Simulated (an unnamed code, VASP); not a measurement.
# MnCuO2 (Crednerite) in two plane-wave programs, part 2 of 3

Wanted: the spread between two codes on one cell, functional and k mesh. The cell is taken from a series of VASP runs on this material, whose earlier steps may have relaxed, scaled or displaced it; both programs get it as it stands.

VASP 6.6.1 and the unnamed code.

So far: Starting point; VASP: relaxation of cell and atoms, PBEsol, DFT+U.

## Step 3: unnamed code: relaxation of cell and atoms, PBEsol, DFT+U

Level of this step: the unnamed code beside VASP: Kohn-Sham DFT, plane waves, PBEsol, DFT+U (unnamed code).

The unnamed code runs on its default PAW (the set named soft_2) files.

The same cell, functional, mesh and smearing now go to the unnamed code, which takes its cutoff from its data sets.

File input.yaml:

```yaml
crystal:
  lattice:
    - [2.7926571158, -1.4583286311, 0.0299771144]
    - [2.7926571158, 1.4583286311, 0.0299771144]
    - [-1.4439861849, 0.0, 5.6408443961]
  atoms:
    - { symbol: Mn, position: [0.0, 0.0, 0.0], spin: 4.0 }
    - { symbol: Cu, position: [0.5, 0.5, 0.5], spin: 0.6 }
    - { symbol: O, position: [0.4021530575, 0.4021530575, 0.1806834249] }
    - { symbol: O, position: [0.5978469425, 0.5978469425, 0.8193165751] }
hamiltonian:
  xc: pbesol
  pseudopotentials: { kind: paw }
  hubbard:
    sites:
      - { species: Mn, l: d, u_eff: 4.0 }
      - { species: Cu, l: d, u_eff: 5.0 }
magnetization:
  spin_polarized: true
kpoints:
  mp_grid: { grid: [9, 9, 4] }
scf:
  occupations: { method: gaussian, width: 0.05 }
relax:
  f_tol: 0.01
  max_steps: 60
  cell: { stress_tol: 0.05 }
output:
  forces: true
  stress: true
  write_density: true
  write_potential: true
  elf: true
  volumetric_format: npy
```

Launch:

```bash
dft run input.yaml --threads 4 --pin off --max-ram 9216MiB --backend cpu --events-out ev --progress --plain --runs-dir out
```

Numbers of over 12 decimals in the logs are rounded to 6 here.

Log:

```text
Mn: projections on atomic orbitals take those of the free atom [Ne] 3s2 3p6 3d5 4s2, of charge +0.00 (hamiltonian.pseudopotentials.projection_atoms); the dataset's partial waves leave at most 9.0e-7 of an orbital's norm unspanned inside its sphere
Cu: projections on atomic orbitals take those of the free atom [Ne] 3s2 3p6 3d10 4s1, of charge +0.00 (hamiltonian.pseudopotentials.projection_atoms); the dataset's partial waves leave at most 2.0e-6 of an orbital's norm unspanned inside its sphere
O: projections on atomic orbitals take those of the free atom [He] 2s2 2p4, of charge +0.00 (hamiltonian.pseudopotentials.projection_atoms); the dataset's partial waves leave at most 1.9e-8 of an orbital's norm unspanned inside its sphere
Engine: dft, x86_64-unknown-linux-gnu
Pseudopotentials: kind: paw
Pseudopotential: Mn, paw, valence charge 15, recommended cutoff 420 eV (normal), Mn.paw
Pseudopotential: Cu, paw, valence charge 19, recommended cutoff 420 eV (normal), Cu.paw
Pseudopotential: O, paw, valence charge 6, recommended cutoff 420 eV (normal), O.paw
Functional definition: PBEsol
  exchange = pbesol_x
  correlation = pbesol_c
Crystal: 4 atoms, lattice volume = 46.072 Å³
Basis set: ecut = 420 eV, 891 PW (Γ), exchange–correlation on 48×48×80 points (8 copies of the dense FFT grid, shifted against one another)
Bands: 31, of which v1, the nominal top of the filled ones, is band 23 counted from 1 (22 counted from 0)
Symmetry: 4 space group operations
Space group: C2/m (ITA 12), of the structure as read, at distance tolerance 3.6e-5 Å
Magnetic group: BNS 12.58 (UNI 65), of the structure as read, at distance tolerance 3.6e-5 Å
k-points: 95 of 324
Non-local potential: Mn, projectors of the file, l = 0: 3, l = 1: 2, l = 2: 3, l = 3: 1
Non-local potential: Cu, projectors of the file, l = 0: 3, l = 1: 2, l = 2: 3, l = 3: 1
Non-local potential: O, projectors of the file, l = 0: 2, l = 1: 2, l = 2: 1
PAW form: soft (Blöchl's): semilocal exchange-correlation on the pseudo side does not see the compensation charge
PAW frozen core: Mn, regenerated for the run's functional, and the local potential with it (the file was generated under x = pbe(κ = 0.804, μ = 0.219515), c = pbe(β = 0.066725))
PAW frozen core: Cu, regenerated for the run's functional, and the local potential with it (the file was generated under x = pbe(κ = 0.804, μ = 0.219515), c = pbe(β = 0.066725))
PAW frozen core: O, regenerated for the run's functional, and the local potential with it (the file was generated under x = pbe(κ = 0.804, μ = 0.219515), c = pbe(β = 0.066725))
PAW one-centre angular grid: Mn, 590 points (default); XC on 64 Gauss nodes
PAW one-centre angular grid: Cu, 590 points (default); XC on 64 Gauss nodes
PAW one-centre angular grid: O, 110 points (default); XC on 64 Gauss nodes
Initial density: superposition of atomic densities (chi_scale 0.1, normalization cell, long waves kept (reshape's long-wave potential 0.19 eV rms))
Starting moments: Σ|m| = 4.6 μB on 2 of 4 sites
Initial wavefunctions: pseudopotential atomic-orbital guess
Functional: x = pbesol(κ = 0.804, μ = 0.123457), c = pbesol(β = 0.046)
SCF iter   1: F=—  HF=-11577.043424 eV  |F-HF|=—  |Δ(HF+E_count)|=         —  Δρ=9.89e-2 (↑9.89e-2 ↓4.61e-2)  dr2=7.55e0  dr2_m=5.58e-1  M=4.000 μB ∫|m|=4.402 μB  β_m=0.30  ethr=3.10e-3  ⟨swp⟩=5.4  Hψ=20429  notcnv=0
preconditioner: auto → Kerker (q_TF=auto, 2.728 Å⁻¹)  [metal: Δε(μ)=0.018 eV  Ē_g=12.223 eV  σ=0.050 eV  W_gap=0.20  n_scr=16 (ndim 8)  ℏωp=30.0 eV  f_vac=0.000  D(μ)=0.98/eV (n_scr^D=2)]
spin=Collinear: Kerker preconditioning applied to the charge; magnetization (m = ρ↑ − ρ↓) channel mixes plain (no charge-response kernel on spin).
SCF iter   2: F=—  HF=-11576.023080 eV  |F-HF|=—  |Δ(HF+E_count)|=    1.02e0  Δρ=4.23e-2 (↑4.23e-2 ↓2.13e-2)  dr2=5.66e-1  dr2_m=2.95e-1  M=4.000 μB ∫|m|=4.489 μB  β_m=0.30  ethr=3.10e-3  ⟨swp⟩=3.0  Hψ=12548  notcnv=0  defer=471
SCF iter   3: F=—  HF=-11576.144548 eV  |F-HF|=—  |Δ(HF+E_count)|=   1.21e-1  Δρ=2.56e-2 (↑2.56e-2 ↓1.87e-2)  dr2=1.64e-1  dr2_m=1.34e-1  M=4.000 μB ∫|m|=4.454 μB  β_m=1.00  ethr=1.23e-3  ⟨swp⟩=2.1  Hψ=7039  notcnv=0  defer=471
SCF iter   4: F=—  HF=-11576.294178 eV  |F-HF|=—  |Δ(HF+E_count)|=   1.50e-1  Δρ=5.31e-3 (↑4.81e-3 ↓5.31e-3)  dr2=2.38e-2  dr2_m=3.28e-3  M=4.000 μB ∫|m|=4.409 μB  β_m=0.30  ethr=3.56e-4  ⟨swp⟩=3.0  Hψ=11519  notcnv=0  defer=473
SCF iter   5: F=—  HF=-11576.352051 eV  |F-HF|=—  |Δ(HF+E_count)|=   5.79e-2  Δρ=4.81e-3 (↑4.81e-3 ↓4.04e-3)  dr2=1.91e-2  dr2_m=3.58e-3  M=4.000 μB ∫|m|=4.385 μB  β_m=0.30  ethr=5.16e-5  ⟨swp⟩=2.0  Hψ=7202  notcnv=0  defer=461
Mixer restart at iter 5: flushing history
spin-set hold released at iteration 5 (site moments contracting): the magnetisation degrees of freedom join the quasi-Newton model from the next iteration; the mixer history was flushed
SCF iter   6: F=—  HF=-11576.385926 eV  |F-HF|=—  |Δ(HF+E_count)|=   3.39e-2  Δρ=5.06e-3 (↑5.06e-3 ↓3.12e-3)  dr2=1.74e-2  dr2_m=3.74e-3  M=4.000 μB ∫|m|=4.363 μB  β_m=0.62  ethr=4.16e-5  ⟨swp⟩=1.5  Hψ=5898  notcnv=0  defer=457
[...]
SCF iter   7: F=—  HF=-11576.453374 eV  |F-HF|=—  |Δ(HF+E_count)|=   5.81e-2  Δρ=2.68e-3 (↑1.47e-3 ↓2.68e-3)  dr2=3.76e-3  dr2_m=1.14e-3  M=4.000 μB ∫|m|=4.255 μB  β_m=0.74  ethr=3.85e-5  ⟨swp⟩=2.3  Hψ=10440  notcnv=0  defer=465
SCF iter   8: F=—  HF=-11576.454276 eV  |F-HF|=—  |Δ(HF+E_count)|=   9.01e-4  Δρ=2.20e-3 (↑2.20e-3 ↓6.24e-4)  dr2=3.17e-3  dr2_m=6.98e-4  M=4.000 μB ∫|m|=4.243 μB  β_m=0.80  ethr=8.18e-6  ⟨swp⟩=2.0  Hψ=10859  notcnv=0  defer=472
SCF iter   9: F=—  HF=-11576.454309 eV  |F-HF|=—  |Δ(HF+E_count)|=   3.36e-5  Δρ=5.51e-4 (↑5.46e-4 ↓5.51e-4)  dr2=4.32e-4  dr2_m=1.60e-5  M=4.000 μB ∫|m|=4.232 μB  β_m=0.88  ethr=6.89e-6  ⟨swp⟩=2.1  Hψ=8274  notcnv=0  defer=472
SCF iter  10: F=—  HF=-11576.454360 eV  |F-HF|=—  |Δ(HF+E_count)|=   5.04e-5  Δρ=5.85e-4 (↑5.85e-4 ↓5.23e-4)  dr2=4.51e-4  dr2_m=1.97e-6  M=4.000 μB ∫|m|=4.229 μB  β_m=0.68  ethr=9.39e-7  ⟨swp⟩=2.0  Hψ=9822  notcnv=0  defer=472
SCF iter  11: F=—  HF=-11576.454230 eV  |F-HF|=—  |Δ(HF+E_count)|=   1.30e-4  Δρ=2.16e-4 (↑1.89e-4 ↓2.16e-4)  dr2=7.60e-5  dr2_m=5.06e-7  M=4.000 μB ∫|m|=4.228 μB  β_m=0.81  ethr=9.39e-7  ⟨swp⟩=2.0  Hψ=9445  notcnv=0  defer=472
SCF iter  12: F=—  HF=-11576.454218 eV  |F-HF|=—  |Δ(HF+E_count)|=   1.23e-5  Δρ=8.08e-5 (↑4.79e-5 ↓8.08e-5)  dr2=1.78e-5  dr2_m=3.30e-7  M=4.000 μB ∫|m|=4.228 μB  β_m=0.91  ethr=1.65e-7  ⟨swp⟩=2.1  Hψ=6962  notcnv=0  defer=472
SCF iter  13: F=—  HF=-11576.454215 eV  |F-HF|=—  |Δ(HF+E_count)|=   2.46e-6  Δρ=5.44e-5 (↑5.44e-5 ↓4.18e-5)  dr2=5.99e-6  dr2_m=7.79e-8  M=4.000 μB ∫|m|=4.228 μB  β_m=0.95  ethr=3.88e-8  ⟨swp⟩=2.6  Hψ=8218  notcnv=0  defer=472
SCF iter  14: F=—  HF=-11576.454214 eV  |F-HF|=—  |Δ(HF+E_count)|=   8.69e-7  Δρ=3.55e-5 (↑3.55e-5 ↓2.58e-5)  dr2=7.99e-7  dr2_m=1.09e-7  M=4.000 μB ∫|m|=4.228 μB  β_m=0.87  ethr=1.30e-8  ⟨swp⟩=2.2  Hψ=7454  notcnv=0  defer=472
iter 15 met the thresholds in force, and the SCF goes on: an eigenvalue changes by 0.69 meV, over its tolerance of 0.50 meV (output.eigenvalues, Limitations)
SCF iter  15: F=-11576.454214 eV  HF=-11576.454214 eV  |F-HF|=6.59e-9  |Δ(HF+E_count)|=   2.21e-7  Δρ=7.93e-6 (↑7.93e-6 ↓3.90e-6)  dr2=2.68e-8  dr2_m=5.01e-9  M=4.000 μB ∫|m|=4.228 μB  β_m=0.94  ethr=2.17e-10  ⟨swp⟩=1.7  Hψ=15757  notcnv=0
SCF iter  16: F=-11576.454214 eV  HF=-11576.454214 eV  |F-HF|=5.09e-10  |Δ(HF+E_count)|=   4.01e-9  Δρ=1.44e-6 (↑1.44e-6 ↓1.30e-6)  dr2=1.22e-9  dr2_m=4.50e-10  M=4.000 μB ∫|m|=4.229 μB  ethr=5.82e-11  ⟨swp⟩=1.0  Hψ=15302  notcnv=0
SCF 1 converged in 16 iterations: F = -11576.454214 eV  dr2 = 1.22e-9
a single-point calculation of the run's input, under the relaxation's own `scf.mixing.negative_modes` where the relaxation goes by `scf.lower_state_search: light` itself or types `scf.max_iter`, was made at the relaxed geometry, from the atoms, in 16 SCF iterations in all. It converged +0.0 meV from the relaxation's final energy, with moments (3.41, -0.01, -0.02, -0.02 Bohr magnetons, atom by atom), which does not count as lower, and the relaxation's result stands. No further magnetic order was relaxed to its end, and one can end lower (see `relax.adjacent_minimum`).
SCF converged after 7 iterations
Magnetization: 4.0000 μB (25.0000 up, 21.0000 down)
Absolute magnetization: 4.2375 μB (∫|ρ↑−ρ↓|, with the PAW one-centre terms)
Spin contamination: 0.0910 ħ² per cell (⟨S²⟩ above its minimum at these occupations)
Per-site moments (μB) at R_I (Å): [(3.405738, 0.801133), (-0.011718, 0.761494), (-0.017643, 0.761494), (-0.017643, 0.761494)]
Free energy (F): -11576.454214 eV
Harris-Foulkes:  -11576.454214 eV  (|F-HF|=5.09e-11)
Internal energy: -11576.454214 eV  (E = F + TS)
E sigma→0 (E₀):  -11576.454214 eV
Fermi energy:    10.542360 eV
--- Per-component energies (eV) ---
  E_band       = -785.876519
  E_kinetic    = 945.985313
  E_local      = -7673.931214  (includes V_loc(G=0)·N_el)
  E_nonlocal   = 746.023553
  E_hartree    = 3250.035748
  E_xc         = -343.055521
  E_vxc        = -441.465039  (∫ρ·V_xc dr)
  E_hubbard    = 2.100872  (on-site DFT+U / exact-exchange correction)
  E_vhub       = -30.272719  (the Hubbard potential's part of the band-sum identity)
  E_paw        = -3209.980771  (= ΣΔE_a)
  E_vpaw       = -832.292994  (= ΣTr[D̂ρ^β])
  E_aug_tail   = 0.005096  (compensation charges beyond the density's cutoff)
  E_ewald      = -5294.083718
  E_core_change = 0.446428  (= ΣΔE_core)
  E_smearing   = -0.000000  (= −TS)
  E_closure    = 0.000000  (closes the sum)
  Σ components = -11576.454214   (vs F -11576.454214, Δ=0.00e0)
--- Forces (eV/Å), atoms counted from 1 ---
  atom   1  Mn     0.00000000     0.00000000     0.00000000
  atom   2  Cu     0.00000000     0.00000000     0.00000000
  atom   3  O     -0.00007573    -0.00000000    -0.00022160
  atom   4  O      0.00007573     0.00000000     0.00022160
  max |Σ_I F_I| component: 1.36e-20 eV/Å
--- Stress (GPa, compression-positive) ---
        0.005525      -0.000000       0.013646
       -0.000000      -0.004140      -0.000000
        0.013644      -0.000000      -0.004172
  P = ⅓ Tr σ = -0.0009 GPa (-0.009 kbar)
--- Band table (eV; the first three rows and the last of 190) ---
  k-point 0 ↑: bands = [... 19 lower, 6.9541, 7.0716, 7.2093, 7.8188, 7.9007, 10.3444, 12.0974, 12.2666, ... 4 higher]
  k-point 1 ↑: bands = [... 19 lower, 6.6826, 6.9546, 7.3777, 8.3814, 8.3907, 10.1717, 11.9756, 12.8460, ... 4 higher]
  k-point 2 ↑: bands = [... 19 lower, 6.6569, 6.9514, 7.3787, 8.7464, 8.8563, 9.9096, 11.8398, 13.8157, ... 4 higher]
  k-point 94 ↓: bands = [... 19 lower, 8.0872, 9.1507, 12.5877, 13.6629, 13.8001, 14.0388, 14.2362, 14.4688, ... 4 higher]
--- Relaxed structure (7 steps of the walk, 7 accepted, 2 SCFs on fresh bases) ---
  F+E_penalty+E_count = -11576.45421411 eV   max|allowed force component| = 2.216e-4 eV/Å   (the final SCF, on the basis selected at the relaxed cell)
  cell:  # Å, volume = 46.6043 Å³
    - [2.805862, -1.452912, 0.047674]
    - [2.805862, 1.452912, 0.047674]
    - [-1.415617, 1.1342682934367498e-17, 5.691927]
  atoms:
    - { symbol: Mn, position: [0, 0, 0] }
    - { symbol: Cu, position: [0.500000, 0.500000, 0.500000] }
    - { symbol: O, position: [0.400585, 0.400585, 0.177832] }
    - { symbol: O, position: [0.599415, 0.599415, 0.822168] }
```

It took 35 s on 4 threads of AMD EPYC 7R13 (Zen 3), shared host; peak memory 0.72 GiB.

## Step 4: Side by side

Known differences besides the potentials themselves: U acts on the PAW sphere in VASP and on atomic orbitals in the unnamed code, so only states and trends compare; both relaxations stop at a tolerance, which leaves soft axes loose, and VASP keeps its plane-wave basis; the data sets hold 46 valence electrons in the unnamed code (default PAW (the set named soft_2) files) and 36 in VASP; the cutoff is 420 eV in the unnamed code and 520 eV in VASP; the unnamed code makes its cores anew for this functional, VASP keeps those of its PBE data sets; the unnamed code adds a Pulay correction to the stress that steers its cell, VASP none; site moments are counted in spheres of each program's own size. Total energies have different zeros and are not compared.

Compared:

| quantity | unnamed code | VASP | difference |
| --- | --- | --- | --- |
| volume (Å³) | 46.60 | 46.07 | +1.16 % |
| edge a after relaxation, in the typed setting (Å) | 3.160 | 3.151 | +0.30 % |
| edge c after relaxation, in the typed setting (Å) | 5.865 | 5.823 | +0.73 % |
| total moment (μB) | 4.00 | 4.00 | 0.00 |
| moment on Mn1 (μB) | 3.41 | 3.91 | -0.50 |

The walks stopped with 0.00 GPa left in the unnamed code and 0.00 GPa in VASP; each walk ends within a tolerance, so the volume difference is uncertain by about these residues over the bulk modulus, most in soft cells.

[end of part 2 of 3]

[Lines on the potential files, build, host, timing and source positions are cut from VASP's logs without a mark.]

[Logs are printed without paths, hosts, clocks, repeated set-up lines and the standing remarks that a program may print on its own settings, such as how far it seeks lower states.]

[Hosts, paths, dates, database ids (printed as entryN), source tags and the programs' standing remarks are cut or masked in the printed files.]
